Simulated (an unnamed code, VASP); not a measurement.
# Mo2NO2 (Mo2NO2 MXene monolayer): VASP beside the unnamed code

Aim: how closely do two programs agree when they are given the same cell, functional and k mesh? Of the first pair: The structure shown is the start of the unnamed-code relaxation below; VASP solves that cell, so the two are compared at the walk's first step.

Method: plane waves, with VASP 6.6.1 beside it; PBE with D3(BJ), in the unnamed code.

### Step 1. Set-up

The cell holds 5 atoms: 2 O, 2 Mo and 1 N. Cell: a = 2.953 Å, b = 2.953 Å, c = 40.192 Å, α = 90.0°, β = 90.0°, γ = 120.0°. Vacuum lies along c.

### Step 2. The unnamed code: relaxation, PBE with D3(BJ)

The unnamed code runs on its default PAW (the set named soft_2) files.

The two programs are compared at the cell with which this relaxation starts, whose forces are those of its first step.

The input, input.yaml:

```yaml
crystal:
  lattice:
    - [2.953236, 0.0, 0.0]
    - [-1.476618, 2.5575773994, 0.0]
    - [0.0, 0.0, 40.1923190102]
  atoms:
    - { symbol: O, position: [0.3333333333, 0.6666666667, 0.4428706887] }
    - { symbol: Mo, position: [0.6666666667, 0.3333333333, 0.4710076882], spin: 1.0 }
    - { symbol: "N", position: [0.0, 0.0, 0.5] }
    - { symbol: Mo, position: [0.3333333333, 0.6666666667, 0.5289923118], spin: 1.0 }
    - { symbol: O, position: [0.6666666667, 0.3333333333, 0.5571293113] }
  periodic: [true, true, false]
magnetization:
  spin_polarized: true
kpoints:
  mp_grid: { grid: [12, 12, 1] }
hamiltonian:
  xc: pbe
  dispersion: d3bj
scf:
  occupations: { method: fermi_dirac, width: 0.05 }
  convergence: { dr2_threshold: 1.0e-09 }
relax:
  f_tol: 0.004
  max_steps: 90
  cell: {}
output:
  write_potential: true
  write_density: true
  volumetric_format: npy
```

The run is started by

```sh
$ dft run input.yaml --threads 2 --pin off --max-ram 3072MiB --backend cpu --events-out ev --progress --plain --runs-dir out
```

Numbers of over 12 decimals in the logs are rounded to 6 here.

Output:

```text
Warning: relax.cell: scf.convergence.dr2_threshold = 1e-9 eV is looser than the 2.34812587126e-10 eV advised for a relaxation that steers and ends on the stress (1e-10 eV for each atom of the cell: 5, times the square of relax.cell.stress_2d_tol = 0.05 N/m over 14.6 Å (the atoms' height at the walk's start and 5 Å past either face), 3.426e-2 GPa, over a crystal's default 0.05). What an SCF threshold leaves in a stress goes as its square root, and in the free energy as the threshold itself, and one threshold admits the most on a small cell: [figures from the program's tests cut] Set scf.convergence.dr2_threshold to 2.34812587126e-10 eV or tighter. [rest of the remark cut]
Engine: dft, x86_64-unknown-linux-gnu
Pseudopotentials: kind: paw
Pseudopotential: O, paw, valence charge 6, recommended cutoff 420 eV (normal), O.paw
Pseudopotential: Mo, paw, valence charge 14, recommended cutoff 420 eV (normal), Mo.paw
Pseudopotential: N, paw, valence charge 5, recommended cutoff 420 eV (normal), N.paw
Functional definition: PBE
  parameter kappa = 0.804
  parameter beta = 0.066725
  exchange = pbe_x(kappa = kappa, mu = beta*pi^2/3)
  correlation = pbe_c(beta = beta)
Crystal: 5 atoms, lattice volume = 303.578 Å³
Basis set: ecut = 420 eV, 5835 PW (Γ), exchange–correlation on 40×40×540 points (8 copies of the dense FFT grid, shifted against one another)
Bands: 29, of which v1, the nominal top of the filled ones, is band 23 counted from 1 (22 counted from 0)
Symmetry: 12 space group operations
Space group: P-3m1 (ITA 164), of the structure as read, at distance tolerance 6.7e-5 Å
Magnetic group: BNS 164.85 (UNI 1315), of the structure as read, at distance tolerance 6.7e-5 Å
k-points: 19 of 144
Non-local potential: O, projectors of the file, l = 0: 2, l = 1: 2, l = 2: 1
Non-local potential: Mo, projectors of the file, l = 0: 3, l = 1: 2, l = 2: 2, l = 3: 1
Non-local potential: N, projectors of the file, l = 0: 2, l = 1: 2, l = 2: 1
PAW form: soft (Blöchl's): semilocal exchange-correlation on the pseudo side does not see the compensation charge
PAW one-centre angular grid: O, 110 points (default); XC on 64 Gauss nodes
PAW one-centre angular grid: Mo, 590 points (default); XC on 64 Gauss nodes
PAW one-centre angular grid: N, 110 points (default); XC on 64 Gauss nodes
Initial density: superposition of atomic densities (neutral atoms: chi_scale 0, normalization atom)
Starting moments: Σ|m| = 2 μB on 2 of 5 sites
Initial wavefunctions: pseudopotential atomic-orbital guess
Functional: x = pbe(κ = 0.804, μ = 0.219515), c = pbe(β = 0.066725)
SCF iter   1: F=—  HF=-11438.687377 eV  |F-HF|=—  |Δ(HF+E_count)|=         —  Δρ=4.65e-2 (↑4.65e-2 ↓4.23e-2)  dr2=2.77e1  dr2_m=8.12e-2  M=1.191 μB ∫|m|=1.233 μB  β_m=0.30  ethr=3.10e-3  ⟨swp⟩=15.4  Hψ=9132  notcnv=0
Mixer restart at iter 1: flushing history
preconditioner: auto → LDOS  [metal: Δε(μ)=0.045 eV  Ē_g=11.792 eV  σ=0.050 eV  W_gap=0.22  n_scr=24 (ndim 8)  ℏωp=11.5 eV  f_vac=0.805  D(μ)=3.01/eV (n_scr^D=16)]
spin=Collinear: LDOS preconditioning applied to the charge; magnetization (m = ρ↑ − ρ↓) channel mixes plain (no charge-response kernel on spin).
SCF iter   2: F=—  HF=-11434.236156 eV  |F-HF|=—  |Δ(HF+E_count)|=    4.45e0  Δρ=2.91e-2 (↑2.91e-2 ↓2.66e-2)  dr2=1.15e1  dr2_m=3.94e-2  M=1.147 μB ∫|m|=1.197 μB  β_m=0.53  ethr=3.10e-3  ⟨swp⟩=4.6  Hψ=3323  notcnv=0  defer=23
SCF iter   3: F=—  HF=-11431.684986 eV  |F-HF|=—  |Δ(HF+E_count)|=    2.55e0  Δρ=4.91e-3 (↑4.91e-3 ↓4.91e-3)  dr2=2.73e-1  dr2_m=4.91e-3  M=0.968 μB ∫|m|=1.024 μB  β_m=0.60  ethr=3.10e-3  ⟨swp⟩=4.8  Hψ=3886  notcnv=0  defer=14
SCF iter   4: F=—  HF=-11431.743164 eV  |F-HF|=—  |Δ(HF+E_count)|=         —  Δρ=4.51e-3 (↑4.51e-3 ↓4.12e-3)  dr2=1.82e-2  dr2_m=4.72e-2  M=0.478 μB ∫|m|=0.520 μB  β_m=0.60  ethr=6.06e-4  ⟨swp⟩=3.9  Hψ=2606  notcnv=0  defer=8
SCF iter   5: F=—  HF=-11431.743711 eV  |F-HF|=—  |Δ(HF+E_count)|=   5.48e-4  Δρ=2.68e-3 (↑2.68e-3 ↓2.66e-3)  dr2=1.55e-3  dr2_m=1.93e-2  M=0.349 μB ∫|m|=0.379 μB  β_m=0.80  ethr=4.04e-5  ⟨swp⟩=3.6  Hψ=2807  notcnv=0  defer=8
SCF iter   6: F=—  HF=-11431.745909 eV  |F-HF|=—  |Δ(HF+E_count)|=   2.20e-3  Δρ=8.64e-4 (↑7.46e-4 ↓8.64e-4)  dr2=5.77e-4  dr2_m=1.61e-3  M=0.117 μB ∫|m|=0.127 μB  β_m=0.85  ethr=3.43e-6  ⟨swp⟩=4.1  Hψ=3159  notcnv=0  defer=8
[...]
iter 1 solved again at ethr=2.58e-7 eV; its pass at ethr=3.10e-3 eV (dr2=1.16e-4 eV) is discarded
SCF iter   1: F=—  HF=-11432.377935 eV  |F-HF|=—  |Δ(HF+E_count)|=         —  Δρ=2.12e-5 (↑2.12e-5 ↓2.12e-5)  dr2=4.00e-7  dr2_m=6.52e-11  M=-0.000 μB ∫|m|=0.000 μB  β_m=0.65  ethr=2.58e-7  ⟨swp⟩=6.9  Hψ=14944  notcnv=0
preconditioner: auto → LDOS  [metal: Δε(μ)=0.022 eV  Ē_g=9.669 eV  σ=0.050 eV  W_gap=0.11  n_scr=20 (ndim 8)  ℏωp=10.8 eV  f_vac=0.824  D(μ)=3.14/eV (n_scr^D=16)]
spin=Collinear: LDOS preconditioning applied to the charge; magnetization (m = ρ↑ − ρ↓) channel mixes plain (no charge-response kernel on spin).
SCF iter   2: F=—  HF=-11432.378403 eV  |F-HF|=—  |Δ(HF+E_count)|=   4.68e-4  Δρ=7.50e-6 (↑7.50e-6 ↓7.50e-6)  dr2=1.06e-7  dr2_m=4.48e-11  M=-0.000 μB ∫|m|=0.000 μB  β_m=0.52  ethr=8.90e-10  ⟨swp⟩=5.1  Hψ=3706  notcnv=0
SCF iter   3: F=—  HF=-11432.378523 eV  |F-HF|=—  |Δ(HF+E_count)|=   1.19e-4  Δρ=3.59e-6 (↑3.59e-6 ↓3.59e-6)  dr2=8.84e-9  dr2_m=3.74e-11  M=-0.000 μB ∫|m|=0.000 μB  β_m=0.64  ethr=2.36e-10  ⟨swp⟩=4.1  Hψ=2213  notcnv=0
SCF iter   4: F=-11432.378600 eV  HF=-11432.378588 eV  |F-HF|=1.14e-5  |Δ(HF+E_count)|=   6.56e-5  Δρ=9.44e-7 (↑9.44e-7 ↓9.38e-7)  dr2=9.89e-10  dr2_m=6.25e-12  M=-0.000 μB ∫|m|=0.000 μB  ethr=2.22e-12  ⟨swp⟩=17.6  Hψ=12275  notcnv=0
the starting moments were not kept: the SCF closed with an absolute magnetisation of 2.4e-5 μB, where they sum to 2 μB in size (2 sites). That is at most 0.1 of that sum. Measured as dr2_m measures the in/out step, that magnetisation stands 1.2e-10 eV from none, at or under the dr2_threshold of 1.0e-9 eV: it is no larger than a step whose dr2_m would equal this threshold.
SCF 11 converged in 4 iterations: F = -11432.378600 eV  dr2 = 9.89e-10
relax step  11: F+E_penalty+E_count = -11432.37859957 eV  Δ(F+E_penalty+E_count) = -1.317e-3 eV  max|allowed force component| = 2.537e-4 eV/Å  Δτ_max = 0.0000 Å  P = +0.008 N/m  Ω = 343.677 Å³  fix = [c, alpha, beta]  reactions: c +0.000 N/m  stress off target by 8.30e-3 N/m on what of the cell is left free  SCF on the basis re-selected at this cell (its energy is not comparable with the rows above)  (4 SCF iters)
basis re-selected at this cell: Δ(F+E_penalty+E_count) = -1.317e-3 eV, ΔP = +0.008 N/m vs the last step (what re-selecting the basis moved, of the pressure what is left beyond the Pulay correction that the steps carried, after the strain that the cell walked since its last selection, with what the two solves' SCF thresholds leave and, on support functions, any second-order correction that the steps lacked; it is no m [...]
WARN: The output density's exchange-correlation potential varies sharply where the density is thin. Do not read a vacuum level from v_tot or v_xc, or from such a field of the output density. On a cell that repeats whose density bears no net charge and no dipole along the vacuum's axis use v_es (v_loc + v_h of the components); under efield.dipole_correction with no amplitude use v_es + v_field, which holds any externa [...]
SCF converged after 4 iterations
Magnetization: -0.0000 μB (22.5000 up, 22.5000 down)
Absolute magnetization: 0.0000 μB (∫|ρ↑−ρ↓|, with the PAW one-centre terms)
Spin contamination: 0.0000 ħ² per cell (⟨S²⟩ above its minimum at these occupations)
Per-site moments (μB) at R_I (Å): [(2.1157535562126654e-7, 0.862507), (-7.260377928706698e-6, 0.862507), (-1.1472841762429396e-6, 0.863423), (-7.2603779287741165e-6, 0.862507), (2.1157535566644614e-7, 0.862507)]
Free energy (F): -11432.378600 eV
Harris-Foulkes:  -11432.378588 eV  (|F-HF|=1.14e-5)
Internal energy: -11432.353791 eV  (E = F + TS)
E sigma→0 (E₀):  -11432.366195 eV
Entropy (-TS):   -0.024809 eV (-4.962 meV/atom)
Fermi energy:    -6.111911 eV
--- Per-component energies (eV) ---
  E_band       = -1171.864319
  E_kinetic    = 1365.155578
  E_local      = -182502.274281  (includes V_loc(G=0)·N_el)
  E_nonlocal   = 425.781837
  E_hartree    = 90319.312835
  E_xc         = -574.576617
  E_vxc        = -722.749964  (∫ρ·V_xc dr)
  E_paw        = -6844.586307  (= ΣΔE_a)
  E_vpaw       = -376.410803  (= ΣTr[D̂ρ^β])
  E_aug_tail   = 0.005017  (compensation charges beyond the density's cutoff)
  E_ewald      = 86380.028367
  E_disp       = -1.200219  (pairwise vdW)
  E_smearing   = -0.024809  (= −TS)
  E_closure    = -0.000000  (closes the sum)
  Σ components = -11432.378600   (vs F -11432.378600, Δ=0.00e0)
--- Forces (eV/Å), atoms counted from 1 ---
  atom   1  O     -0.00000000     0.00000000     0.00007326
  atom   2  Mo    -0.00000000     0.00000000     0.00025368
  atom   3  N     -0.00000000     0.00000000     0.00000000
  atom   4  Mo     0.00000000    -0.00000000    -0.00025368
  atom   5  O      0.00000000    -0.00000000    -0.00007326
  max |Σ_I F_I| component: 1.73e-17 eV/Å
--- 2D stress c σ (N/m, compression-positive) ---
        0.008301       0.000000       0.000000
        0.000000       0.008301      -0.000000
        0.000000      -0.000000       0.000000
  P = ½ c Tr σ = 0.0083 N/m
--- Band table (eV; the first three rows and the last of 38) ---
  k-point 0 ↑: bands = [... 19 lower, -9.0983, -8.5980, -8.5980, -6.4375, -5.3811, -5.3811, -4.5049, -3.5651, ... 2 higher]
  k-point 1 ↑: bands = [... 19 lower, -8.9544, -8.1471, -8.0668, -6.6037, -5.3216, -5.1589, -4.4752, -3.6725, ... 2 higher]
  k-point 2 ↑: bands = [... 19 lower, -8.9659, -7.9035, -7.4615, -6.5352, -5.0769, -4.9026, -4.4058, -3.6849, ... 2 higher]
  k-point 18 ↓: bands = [... 19 lower, -10.1642, -6.9499, -6.9499, -6.8080, -4.5598, -4.5598, -3.9346, -2.2734, ... 2 higher]
  the weakly bound empty levels are not read free of the cell's end (no_gap_told)
--- Relaxed structure (9 steps of the walk, 9 accepted, 2 SCFs on fresh bases) ---
  F+E_penalty+E_count = -11432.37859957 eV   max|allowed force component| = 2.537e-4 eV/Å   (the final SCF, on the basis selected at the relaxed cell)
  cell:  # Å, volume = 343.6767 Å³
    - [3.142232, 0, 0]
    - [-1.571116, 2.721253, 0]
    - [0, 0, 40.1923190102]
  atoms:
    - { symbol: O, position: [0.333333, 0.666667, 0.448158] }
    - { symbol: Mo, position: [0.666667, 0.333333, 0.474023] }
    - { symbol: N, position: [0, 0, 0.5] }
    - { symbol: Mo, position: [0.333333, 0.666667, 0.525977] }
    - { symbol: O, position: [0.666667, 0.333333, 0.551842] }
```

It took 47 s on 2 threads of AMD EPYC 9R45 (Zen 5), shared host; peak memory 0.83 GiB.

(Part 1 of 2 ends here.)

[Lines on the potential files, build, host, timing and source positions are cut from VASP's logs without a mark.]

[Logs are printed without paths, hosts, clocks, repeated set-up lines and the standing remarks that a program may print on its own settings, such as how far it seeks lower states.]

[Hosts, paths, dates, database ids (printed as entryN), source tags and the programs' standing remarks are cut or masked in the printed files.]

[VASP runs that did not converge can be left out without a line of their own.]
